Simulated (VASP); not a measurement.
These are PBE GGA with spin-orbit coupling, VASP's PBE PAW potentials (set 64) (plane waves; VASP 6.6.1) values and carry that method's errors.

VASP ran on this input.

**POSCAR**
```
HfS2
1
    1.8222600000    -3.1562470000     0.0000000000
    1.8222600000     3.1562470000     0.0000000000
    0.0000000000     0.0000000000     5.8734000000
Hf S
1 2
Direct
  0.0000000000   0.0000000000   0.0000000000
  0.3333330000   0.6666670000   0.2500000000
  0.6666670000   0.3333330000   0.7500000000
```

**INCAR**
```
ALGO  =  Normal
EDIFF  =  1E-6
ENCUT  =  300
GGA  =  PE
GGA_COMPAT  =  F
ISIF  =  2
ISMEAR  =  -1
LASPH  =  T
LCHARG  =  F
LMAXMIX  =  6
LNONCOLLINEAR  =  T
LORBIT  =  11
LREAL  =  F
LSORBIT  =  T
LWAVE  =  F
MAGMOM  =  9*0.0
NELM  =  100
PREC  =  Accurate
SIGMA  =  0.01
SYSTEM  =  HfS2
```

File KPOINTS:
```
kpoints
0
gamma
  8 8 5
```

POTCAR, in this order: Hf_pv S (PBE.64 set). Program: vasp_ncl.

The run wrote:

**OUTCAR**
```
 ion  position               nearest neighbor table
   1  0.000  0.000  0.000-   2 2.57   3 2.57   3 2.57   2 2.57   3 2.57   2 2.57
   2  0.333  0.667  0.250-   1 2.57   1 2.57   1 2.57
   3  0.667  0.333  0.750-   1 2.57   1 2.57   1 2.57
  LATTYP: Found a hexagonal cell.
 ALAT       =     3.6445200826
 C/A-ratio  =     1.6115702114
 Subroutine PRICEL returns:
 Original cell was already a primitive cell.
 Subroutine GETGRP returns: Found 12 space group operations
The static configuration has the point symmetry D_3d.
The dynamic configuration has the point symmetry D_3d.
The overall configuration has the point symmetry D_3d.
 Subroutine INISYM returns: Found 12 space group operations
 Subroutine IBZKPT returns following result:
 Found     40 irreducible k-points:

 Following reciprocal coordinates:
            Coordinates               Weight
  0.000000  0.000000  0.000000      1.000000
  0.125000 -0.000000  0.000000      6.000000
  0.250000 -0.000000  0.000000      6.000000
  0.375000 -0.000000  0.000000      6.000000
  0.500000 -0.000000  0.000000      3.000000
  0.125000  0.125000  0.000000      6.000000
  0.250000  0.125000  0.000000     12.000000
  0.375000  0.125000  0.000000     12.000000
  0.250000  0.250000  0.000000      6.000000
  0.375000  0.250000  0.000000      6.000000
  0.000000  0.000000  0.200000      2.000000
  0.125000 -0.000000  0.200000      6.000000
 -0.000000  0.125000  0.200000      6.000000
  0.250000 -0.000000  0.200000      6.000000
 -0.000000  0.250000  0.200000      6.000000
  0.375000 -0.000000  0.200000      6.000000
 -0.000000  0.375000  0.200000      6.000000
  0.500000 -0.000000  0.200000      6.000000
  0.125000  0.125000  0.200000     12.000000
  0.250000  0.125000  0.200000     12.000000
 -0.125000  0.375000  0.200000     12.000000
  0.375000  0.125000  0.200000     12.000000
 -0.125000  0.500000  0.200000     12.000000
  0.250000  0.250000  0.200000     12.000000
  0.375000  0.250000  0.200000     12.000000
  0.000000  0.000000  0.400000      2.000000
  0.125000 -0.000000  0.400000      6.000000
 -0.000000  0.125000  0.400000      6.000000
  0.250000 -0.000000  0.400000      6.000000
 -0.000000  0.250000  0.400000      6.000000
  0.375000 -0.000000  0.400000      6.000000
 -0.000000  0.375000  0.400000      6.000000
  0.500000 -0.000000  0.400000      6.000000
  0.125000  0.125000  0.400000     12.000000
  0.250000  0.125000  0.400000     12.000000
 -0.125000  0.375000  0.400000     12.000000
  0.375000  0.125000  0.400000     12.000000
 -0.125000  0.500000  0.400000     12.000000
  0.250000  0.250000  0.400000     12.000000
  0.375000  0.250000  0.400000     12.000000
   k-points           NKPTS =     40   k-points in BZ     NKDIM =     40   number of bands    NBANDS=     30
   number of dos      NEDOS =    301   number of ions     NIONS =      3
   total plane-waves  NPLWV =  20736
   dimension x,y,z NGX =    24 NGY =   24 NGZ =   36
   dimension x,y,z NGXF=    48 NGYF=   48 NGZF=   72
   ions per type =               1   2
   PREC   = accura    normal or accurate (medium, high low for compatibility)
   ISTART =      0    job   : 0-new  1-cont  2-samecut
   ICHARG =      2    charge: 1-file 2-atom 10-const
   ISPIN  =      1    spin polarized calculation?
   LNONCOLLINEAR =      T non collinear calculations
   LSORBIT =      T    spin-orbit coupling
   INIWAV =      1    electr: 0-lowe 1-rand  2-diag
   ENCUT  =  300.0 eV  22.05 Ry    4.70 a.u.   5.15  5.15  8.29*2*pi/ulx,y,z
   NELM   =    100;   NELMIN=  2; NELMDL= -5     # of ELM steps
   EDIFF  = 0.1E-05   stopping-criterion for ELM
...
```

File OSZICAR:
```
       N       E                     dE             d eps       ncg     rms          rms(c)
DAV:   1     0.837484273954E+02    0.83748E+02   -0.81111E+03  2664   0.854E+02
DAV:   2    -0.193335780374E+02   -0.10308E+03   -0.99272E+02  3062   0.233E+02
DAV:   3    -0.252809833473E+02   -0.59474E+01   -0.59012E+01  2984   0.510E+01
DAV:   4    -0.253984489588E+02   -0.11747E+00   -0.11727E+00  3178   0.817E+00
DAV:   5    -0.254004361606E+02   -0.19872E-02   -0.19866E-02  3050   0.103E+00    0.533E+01
DAV:   6    -0.236093888349E+02    0.17910E+01   -0.51993E+00  2652   0.123E+01    0.375E+01
DAV:   7    -0.235170977776E+02    0.92291E-01   -0.94169E-01  3002   0.664E+00    0.183E+01
DAV:   8    -0.235477471125E+02   -0.30649E-01   -0.15559E-01  3108   0.227E+00    0.342E+00
DAV:   9    -0.235195026627E+02    0.28244E-01   -0.95012E-02  2770   0.188E+00    0.972E-01
DAV:  10    -0.235193727507E+02    0.12991E-03   -0.17034E-02  3130   0.785E-01    0.482E-01
DAV:  11    -0.235193371471E+02    0.35604E-04   -0.67976E-04  2868   0.158E-01    0.133E-01
DAV:  12    -0.235193539672E+02   -0.16820E-04   -0.35575E-05  3036   0.431E-02    0.771E-02
DAV:  13    -0.235193625509E+02   -0.85837E-05   -0.14688E-05  3032   0.268E-02    0.615E-02
DAV:  14    -0.235193609876E+02    0.15633E-05   -0.15034E-05  2970   0.240E-02    0.899E-03
DAV:  15    -0.235193614980E+02   -0.51046E-06   -0.16275E-06  2640   0.905E-03
   1 F= -.23519361E+02 E0= -.23519361E+02  d E =-.475502E-11  mag=     0.0000    -0.0000     0.0000
```

OUTCAR:
```
------------------------ aborting loop because EDIFF is reached ----------------------------------------
  FORCE on cell =-STRESS in cart. coord.  units (eV):
  Direction    XX          YY          ZZ          XY          YZ          ZX
  --------------------------------------------------------------------------------------
  Total       -0.5591042     -0.5591042     -0.3673744      0.0000000      0.0000000     -0.0000000
  in kB      -13.2587454    -13.2587462     -8.7120136      0.0000000      0.0000000     -0.0000000
  external PRESSURE =     -11.7431684 kB  Pullay stress =       0.0000000 kB
  volume of cell :       67.56
      direct lattice vectors                 reciprocal lattice vectors
     1.822260000 -3.156247000  0.000000000     0.274384555 -0.158415992  0.000000000
     1.822260000  3.156247000  0.000000000     0.274384555  0.158415992  0.000000000
     0.000000000  0.000000000  5.873400000     0.000000000  0.000000000  0.170259134
  FREE ENERGIE OF THE ION-ELECTRON SYSTEM (eV)
  ---------------------------------------------------
  free  energy   TOTEN  =       -23.5193614980 eV

  energy  without entropy=      -23.5193614980  energy(sigma->0) =      -23.51936150

 total charge

# of ion       s       p       d       tot
------------------------------------------
    1        0.306   6.550   1.419   8.276
    2        1.343   2.418   0.000   3.761
    3        1.343   2.418   0.000   3.761
--------------------------------------------------
tot          2.992  11.386   1.419  15.797

 magnetization (x)

# of ion       s       p       d       tot
------------------------------------------
    1        0.000   0.000   0.000   0.000
    2       -0.000   0.000   0.000  -0.000
    3       -0.000   0.000   0.000  -0.000
--------------------------------------------------
tot         -0.000   0.000   0.000  -0.000

 magnetization (y)

# of ion       s       p       d       tot
------------------------------------------
    1        0.000   0.000   0.000   0.000
    2        0.000   0.000   0.000   0.000
    3        0.000   0.000   0.000   0.000
--------------------------------------------------
tot          0.000   0.000   0.000   0.000

 magnetization (z)

# of ion       s       p       d       tot
------------------------------------------
    1        0.000   0.000   0.000   0.000
    2        0.000   0.000   0.000   0.000
    3        0.000   0.000   0.000   0.000
--------------------------------------------------
tot          0.000   0.000   0.000   0.000

 Ion:    1  E_soc:     -1.2810233

 Ion:    2  E_soc:     -0.0030574

 Ion:    3  E_soc:     -0.0030574
```
(Selected blocks of OUTCAR.)

At this cut-off the stress carries a Pulay error, which pulls relaxed volumes low.

The structure is a typed HfS2 crystal (P-3m1). The cell was not relaxed at this level. The run is one of a series of settings (GGA_COMPAT = .FALSE., LNONCOLLINEAR = .TRUE., LSORBIT = .TRUE., MAGMOM = 0.0 0.0 0.0 0.0 0.0 0.0 0.0 0.0 0.0, program vasp_ncl against the base run), some of them coarse on purpose.
